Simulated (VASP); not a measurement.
# GdSe (F-43m) in VASP: a series of runs

The runs below take GdSe through single point, with LDA+U.

Program: VASP 6.6.1. These are calculated values, not measurements. Logs are shortened: lines on timing, memory, paths and dates and some standing lists are left out, and cuts for length are marked.

## (1) The cell of the first run

The structure is cubic, space group F-43m (No. 216). Conventional cell: a = 6.376 Å, b = 6.376 Å, c = 6.376 Å, α = 90.00°, β = 90.00°, γ = 90.00°. Within 3.6 Å of Gd (site symmetry -43m) lie 4 Se at 2.76 Å. Se (site symmetry -43m) has 4 Gd at 2.76 Å within 3.6 Å.

## (2) Single point, LDA+U, collinear spin, ferromagnetic start

INCAR reads:

```
  PREC = Accurate
  ENCUT = 600
  EDIFF = 1E-6
  ISMEAR = 0
  SIGMA = 0.05
  LREAL = False
  LASPH = True
  NELM = 200
  ALGO = Normal
  ISIF = 2
  LWAVE = False
  LCHARG = True
  ISPIN = 2
  MAGMOM = 1.75 0
  LORBIT = 11
  NUPDOWN = 1.75
  LMAXMIX = 6
  LDAU = True
  LDAUTYPE = 2
  LDAUL = 3 -1
  LDAUU = 7 0
  LDAUJ = 0 0
  LDAUPRINT = 1
  GGA = CA
  LELF = True
  LVHAR = True
  NBANDS = 23
  GGA_COMPAT = False
```

KPOINTS reads:

```
regular mesh
0
Gamma
  5 5 5
```

POSCAR reads:

```
GdSe
1.0
    0.0000000000      3.1882269900      3.1882269900
    3.1882269900      0.0000000000      3.1882269900
    3.1882269900      3.1882269900      0.0000000000
Gd Se
1 1
Direct
    0.0000000000      0.0000000000      0.0000000000
    0.2500000000      0.2500000000      0.2500000000
```

Potentials or basis: VASP PAW PBE potentials, release 64 (Gd, Se).

Run with:

```sh
$ cat potpaw_PBE.64/Gd/POTCAR potpaw_PBE.64/Se/POTCAR > POTCAR
$ mpirun -np 1 vasp_std > vasp.out
```

OUTCAR:

```text
PREC = Accurate
   ENCUT = 600
   EDIFF = 1E-6
   ISMEAR = 0
   LREAL = False
   LASPH = True
   NELM = 200
   ISIF = 2
   ISPIN = 2
   LORBIT = 11
   NUPDOWN = 1.75
   GGA = CA

 ion  position               nearest neighbor table
   1  0.000  0.000  0.000-   2 2.76   2 2.76   2 2.76   2 2.76
   2  0.250  0.250  0.250-   1 2.76   1 2.76   1 2.76   1 2.76

  LATTYP: Found a face centered cubic cell.
 ALAT       =     6.3764539800

  Lattice vectors:

 A1 = (   0.0000000000,   3.1882269900,   3.1882269900)
 A2 = (   3.1882269900,   0.0000000000,   3.1882269900)
 A3 = (   3.1882269900,   3.1882269900,   0.0000000000)

Analysis of symmetry for initial positions (statically):
=====================================================================
 Subroutine PRICEL returns:
 Original cell was already a primitive cell.

 Routine SETGRP: Setting up the symmetry group for a
 face centered cubic supercell.

 Subroutine GETGRP returns: Found 24 space group operations
 (whereof 24 operations were pure point group operations)
 out of a pool of 48 trial point group operations.

The static configuration has the point symmetry T_d .

Analysis of symmetry for dynamics (positions and initial velocities):
=====================================================================
 Subroutine PRICEL returns:
 Original cell was already a primitive cell.

 Routine SETGRP: Setting up the symmetry group for a
 face centered cubic supercell.

 Subroutine GETGRP returns: Found 24 space group operations
 (whereof 24 operations were pure point group operations)
 out of a pool of 48 trial point group operations.

The dynamic configuration has the point symmetry T_d .

Analysis of structural, dynamic, and magnetic symmetry:
=====================================================================
 Subroutine PRICEL returns:
 Original cell was already a primitive cell.

 Routine SETGRP: Setting up the symmetry group for a
 face centered cubic supercell.

 Subroutine GETGRP returns: Found 24 space group operations
 (whereof 24 operations were pure point group operations)
 out of a pool of 48 trial point group operations.

The overall configuration has the point symmetry T_d .

 Subroutine INISYM returns: Found 24 space group operations
 (whereof 24 operations are pure point group operations),
 and found     1 'primitive' translations

----------------------------------------------------------------------------------------

                                     Primitive cell

  volume of cell :      64.8153

  direct lattice vectors                    reciprocal lattice vectors
     0.000000000  3.188226990  3.188226990    -0.156826977  0.156826977  0.156826977
     3.188226990  0.000000000  3.188226990     0.156826977 -0.156826977  0.156826977
     3.188226990  3.188226990  0.000000000     0.156826977  0.156826977 -0.156826977

  length of vectors
     4.508833849  4.508833849  4.508833849     0.271632292  0.271632292  0.271632292

  position of ions in fractional coordinates (direct lattice)
     0.000000000  0.000000000  0.000000000
     0.250000000  0.250000000  0.250000000

  ion indices of the primitive-cell ions
   primitive index   ion index
                 1           1
                 2           2

----------------------------------------------------------------------------------------

 KPOINTS: regular mesh

Automatic generation of k-mesh.
 Grid dimensions read from file:
 generate k-points for:    5    5    5

 Generating k-lattice:

  Cartesian coordinates                     Fractional coordinates (reciprocal lattice)
    -0.031365395  0.031365395  0.031365395     0.200000000  0.000000000  0.000000000
[... 56 lines left out ...]
   NUPDOWN=       1.7500    fix difference up-down
   EMIN   =  10.00;   EMAX   =-10.00  energy-range for DOS
   EFERMI =   0.00;   METHOD = LEGACY
   ISMEAR =     0;   SIGMA  =   0.05  broadening in eV -4-tet -1-fermi 0-gaus
   EFERMI_NEDOS =   21; number of points for ismear=-14 and -15
   IALGO  =     38    algorithm
   IMIX   =      4    mixing-type and parameters
     AMIX     =   0.40;   BMIX     =  1.00
     AMIX_MAG =   1.60;   BMIX_MAG =  1.00
  volume/ion in A,a.u.               =      32.41       218.70
  Fermi-wavevector in a.u.,A,eV,Ry     =   1.175581  2.221527 18.803135  1.381991
  Thomas-Fermi vector in A             =   2.311960
   LORBIT       =     11    0 simple, 1 ext, 2 COOP (PROOUT), +10 PAW based schemes
 LDA+U is selected, type is set to LDAUTYPE =  2
   angular momentum for each species LDAUL =     3   -1
   U (eV)           for each species LDAUU =   7.0  0.0
   J (eV)           for each species LDAUJ =   0.0  0.0
   GGA     = CA    functional components
   LHFCALC =     F    Hartree Fock is set to
   AEXX    =    0.0000 exact exchange contribution
   IVDW    =     0    specifies the selected vdW correction
   LEPSILON=     F    determine dielectric tensor
   LRPA    =     F    only Hartree local field effects (RPA)
 spin polarized calculation
 Gauss-broadening in eV      SIGMA  =   0.05
  energy-cutoff  :      600.00
  volume of cell :       64.82
 maximum number of plane-waves:      2182
   NGX = 17   NGY = 17   NGZ = 17

atom =   1  type =  1  l = 3

 onsite density matrix

spin component  1

  0.8973 -0.0000  0.1111 -0.0000 -0.0000 -0.0000  0.0000
 -0.0000  0.0048 -0.0000 -0.0000  0.0000  0.0000  0.0000
  0.1111 -0.0000  0.8399  0.0000  0.0000  0.0000  0.0000
 -0.0000 -0.0000  0.0000  0.9833 -0.0000  0.0000  0.0000
 -0.0000  0.0000  0.0000 -0.0000  0.8399  0.0000 -0.1111
 -0.0000  0.0000  0.0000  0.0000  0.0000  0.7538 -0.0000
  0.0000  0.0000  0.0000  0.0000 -0.1111 -0.0000  0.8973

spin component  2

  0.1488 -0.0000 -0.1893 -0.0000  0.0000 -0.0000  0.0000
 -0.0000  0.9773 -0.0000 -0.0000  0.0000 -0.0000  0.0000
 -0.1893 -0.0000  0.2465  0.0000 -0.0000  0.0000 -0.0000
 -0.0000 -0.0000  0.0000  0.0021 -0.0000 -0.0000  0.0000
  0.0000  0.0000 -0.0000 -0.0000  0.2465  0.0000  0.1893
 -0.0000 -0.0000  0.0000 -0.0000  0.0000  0.3932  0.0000
  0.0000  0.0000 -0.0000  0.0000  0.1893  0.0000  0.1488

 occupancies and eigenvectors

  o =  0.0021  v =  0.0000  0.0000  0.0000  0.0000  0.0000  0.0000  0.0000 -0.7903  0.0000 -0.6122  0.0007  0.0151  0.0000 -0.0194      0.0000  0.0000  0.0000  0.0000  0.0000  0.0000  0.0000  0.0000  0.0000  0.0000  0.0000  0.0000  0.0000  0.0000
  o =  0.0021  v =  0.0000  0.0000  0.0000  0.0000  0.0000  0.0000  0.0000  0.0001  0.0000  0.0001  0.9998 -0.0128  0.0000  0.0165      0.0000  0.0000  0.0000  0.0000  0.0000  0.0000  0.0000  0.0000  0.0000  0.0000  0.0000  0.0000  0.0000  0.0000
  o =  0.0021  v =  0.0000  0.0000  0.0000  0.0000  0.0000  0.0000  0.0000  0.0195 -0.0000  0.0151  0.0209  0.6121  0.0000 -0.7902      0.0000  0.0000  0.0000  0.0000  0.0000  0.0000  0.0000  0.0000  0.0000  0.0000  0.0000  0.0000  0.0000  0.0000
  o =  0.0048  v =  0.0000  1.0000 -0.0000  0.0000 -0.0000 -0.0000 -0.0000  0.0000  0.0000  0.0000  0.0000  0.0000  0.0000  0.0000      0.0000  0.0000  0.0000  0.0000  0.0000  0.0000  0.0000  0.0000  0.0000  0.0000  0.0000  0.0000  0.0000  0.0000
  o =  0.3932  v =  0.0000  0.0000  0.0000  0.0000  0.0000  0.0000  0.0000 -0.0016  0.0000  0.0020  0.0000 -0.0596 -0.9972 -0.0461      0.0000  0.0000  0.0000  0.0000  0.0000  0.0000  0.0000  0.0000  0.0000  0.0000  0.0000  0.0000  0.0000  0.0000
  o =  0.3932  v =  0.0000  0.0000  0.0000  0.0000  0.0000  0.0000  0.0000  0.6123  0.0000 -0.7905 -0.0000  0.0099 -0.0035  0.0077      0.0000  0.0000  0.0000  0.0000  0.0000  0.0000  0.0000  0.0000  0.0000  0.0000  0.0000  0.0000  0.0000  0.0000
  o =  0.3932  v =  0.0000  0.0000  0.0000  0.0000  0.0000  0.0000  0.0000  0.0078 -0.0000 -0.0101 -0.0000 -0.7883  0.0753 -0.6106      0.0000  0.0000  0.0000  0.0000  0.0000  0.0000  0.0000  0.0000  0.0000  0.0000  0.0000  0.0000  0.0000  0.0000
  o =  0.7538  v = -0.0028 -0.0000  0.0037  0.0000 -0.7903  0.0238 -0.6122  0.0000  0.0000  0.0000  0.0000  0.0000  0.0000  0.0000      0.0000  0.0000  0.0000  0.0000  0.0000  0.0000  0.0000  0.0000  0.0000  0.0000  0.0000  0.0000  0.0000  0.0000
  o =  0.7538  v = -0.6124  0.0000  0.7906 -0.0000  0.0037 -0.0008  0.0028  0.0000  0.0000  0.0000  0.0000  0.0000  0.0000  0.0000      0.0000  0.0000  0.0000  0.0000  0.0000  0.0000  0.0000  0.0000  0.0000  0.0000  0.0000  0.0000  0.0000  0.0000
  o =  0.7538  v = -0.0004  0.0000  0.0005 -0.0000  0.0188  0.9997  0.0146  0.0000  0.0000  0.0000  0.0000  0.0000  0.0000  0.0000      0.0000  0.0000  0.0000  0.0000  0.0000  0.0000  0.0000  0.0000  0.0000  0.0000  0.0000  0.0000  0.0000  0.0000
  o =  0.9773  v =  0.0000  0.0000  0.0000  0.0000  0.0000  0.0000  0.0000 -0.0000  1.0000  0.0000 -0.0000 -0.0000  0.0000 -0.0000      0.0000  0.0000  0.0000  0.0000  0.0000  0.0000  0.0000  0.0000  0.0000  0.0000  0.0000  0.0000  0.0000  0.0000
  o =  0.9833  v = -0.0006  0.0000 -0.0005 -0.9202 -0.2398 -0.0000  0.3096  0.0000  0.0000  0.0000  0.0000  0.0000  0.0000  0.0000      0.0000  0.0000  0.0000  0.0000  0.0000  0.0000  0.0000  0.0000  0.0000  0.0000  0.0000  0.0000  0.0000  0.0000
  o =  0.9833  v =  0.0013 -0.0000  0.0010 -0.3916  0.5635 -0.0000 -0.7274  0.0000  0.0000  0.0000  0.0000  0.0000  0.0000  0.0000      0.0000  0.0000  0.0000  0.0000  0.0000  0.0000  0.0000  0.0000  0.0000  0.0000  0.0000  0.0000  0.0000  0.0000
  o =  0.9833  v = -0.7906 -0.0000 -0.6124  0.0000  0.0011  0.0000 -0.0015  0.0000  0.0000  0.0000  0.0000  0.0000  0.0000  0.0000      0.0000  0.0000  0.0000  0.0000  0.0000  0.0000  0.0000  0.0000  0.0000  0.0000  0.0000  0.0000  0.0000  0.0000

 number of electron      24.0000004 magnetization       1.7500000

 Free energy of the ion-electron system (eV)
  ---------------------------------------------------
  ext. energy  EPLUGINS =         0.00000000
  ---------------------------------------------------
  free energy    TOTEN  =        -7.32800860 eV

  energy without entropy =       -7.30828215  energy(sigma->0) =       -7.31814538

 E-fermi :   3.9359     XC(G=0):  -9.1977

 val. band max:        3.9193688651   @ k =   0.2000   0.0000   0.0000
 cond. band min:      -0.3686670383   @ k =  -0.2000   0.2000   0.0000
 fundamental gap:     -4.2880359034
 Fermi energy:        -0.3708141049

 spin component 1

 k-point     1 :       0.0000    0.0000    0.0000
  band No.  band energies     occupation
      1     -40.3759      1.00000
      2     -18.3801      1.00000
      3     -18.3801      1.00000
      4     -18.3801      1.00000
      5     -11.2960      1.00000
      6      -2.5098      1.00000
[... 249 lines left out ...]
     22       9.7109      0.00000
     23      10.8176      0.00000
 Fermi energy:         3.9359269864

 spin component 2

 k-point     1 :       0.0000    0.0000    0.0000
  band No.  band energies     occupation
      1     -39.2510      1.00000
      2     -17.6564      1.00000
      3     -17.6564      1.00000
      4     -17.6564      1.00000
      5     -11.6263      1.00000
      6      -1.4979      1.00000
[... 249 lines left out ...]
     22       9.6751      0.00000
     23      10.6638      0.00000

------------------------ aborting loop because EDIFF is reached ----------------------------------------

  FORCE on cell =-STRESS in cart. coord.  units (eV):
  Direction    XX          YY          ZZ          XY          YZ          ZX
  --------------------------------------------------------------------------------------
  -------------------------------------------------------------------------------------
  Total        0.4210622      0.4210622      0.4210622      0.0000000      0.0000000      0.0000000
  in kB       10.4082848     10.4082848     10.4082848      0.0000000      0.0000000      0.0000000
  external PRESSURE =      10.4082848 kB  Pullay stress =       0.0000000 kB

 VOLUME and BASIS-vectors are now :
 -----------------------------------------------------------------------------
  energy-cutoff  :      600.00
  volume of cell :       64.82
      direct lattice vectors                 reciprocal lattice vectors
     0.000000000  3.188226990  3.188226990    -0.156826977  0.156826977  0.156826977
     3.188226990  0.000000000  3.188226990     0.156826977 -0.156826977  0.156826977
     3.188226990  3.188226990  0.000000000     0.156826977  0.156826977 -0.156826977

 POSITION                                       TOTAL-FORCE (eV/Angst)
 -----------------------------------------------------------------------------------
      0.00000      0.00000      0.00000         0.000000      0.000000      0.000000
      1.59411      1.59411      1.59411        -0.000000     -0.000000     -0.000000
 -----------------------------------------------------------------------------------
    total drift:                                0.000000      0.000000     -0.000000

  FREE ENERGIE OF THE ION-ELECTRON SYSTEM (eV)
  ---------------------------------------------------
  free  energy   TOTEN  =        -7.3280086012 eV

  energy  without entropy=       -7.3082821543  energy(sigma->0) =       -7.31814538

 total charge

# of ion       s       p       d       f       tot
--------------------------------------------------
    1        2.015   5.544   0.442   7.371  15.372
    2        1.463   2.406   0.038   0.000   3.907
--------------------------------------------------
tot          3.479   7.950   0.480   7.371  19.280

 magnetization (x)

# of ion       s       p       d       f       tot
--------------------------------------------------
    1       -0.006  -0.045  -0.186   3.051   2.813
    2       -0.010  -0.224  -0.030   0.000  -0.264
--------------------------------------------------
tot         -0.016  -0.269  -0.216   3.051   2.549
```

Run time: 44 s. Hardware: 1 thread of Intel Xeon 8481C, shared host; peak memory 0.21 GiB.

What came out:

```
Free energy                                           : -7.3280 eV
Pressure                                              : 1.0 GPa
Net moment                                            : 1.75 μB per cell
Site moments                                          : Gd +2.81; Se -0.26 μB
Valence electrons inside the program's atomic spheres : Gd 15.37; Se 3.91
```

Eigenvalues of the final occupation matrices:
```csv
site,spin,trace,eigenvalues
site 1 f,1,5.22,0.00 0.75 0.75 0.75 0.98 0.98 0.98
site 1 f,2,2.16,0.00 0.00 0.00 0.39 0.39 0.39 0.98
```

Caveat: the PAW data sets were made with another functional, which shifts forces and pressure a little; spin-orbit coupling is left out, which moves the levels of the heavy elements; the total moment is fixed, so each spin has its own Fermi level and the state may be an excited one; a cell with one magnetic atom can't hold antiferromagnetic order, which such compounds often take. The state reached can hang on the start; a lower one may exist.

[end of part 1 of 2]
